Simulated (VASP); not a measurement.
```yaml
crystal:
  lattice:
    - [3.90101, 0.00000, 0.00000]
    - [-1.95050, 3.37837, 0.00000]
    - [0.00000, 0.00000, 6.42713]
  atoms:
    - { symbol: Ga, position: [0.66667, 0.33333, 0.50005] }
    - { symbol: Ga, position: [0.33333, 0.66667, 0.00005] }
    - { symbol: P, position: [0.66667, 0.33333, 0.87395] }
    - { symbol: P, position: [0.33333, 0.66667, 0.37395] }
```

Computed with PBE GGA, VASP's PBE PAW potentials (set 64) (plane waves; VASP). Run with PREC = Normal, EDIFF = 1E-5, 400 eV cut-off, 8×8×4 Γ-centred mesh, Gaussian smearing of 0.050 eV, potentials Ga P.

### Question
Estimate the energy per atom (σ→0).

### Answer

| Item | Result |
|---|---|
| energy per atom (σ→0) | -4.544 eV/atom |

Only differences to runs with the same potentials and settings are physical.

The structure comes from a computed database's GaP entry (P6_3mc); how it stands against other phases isn't given here. It was relaxed first.
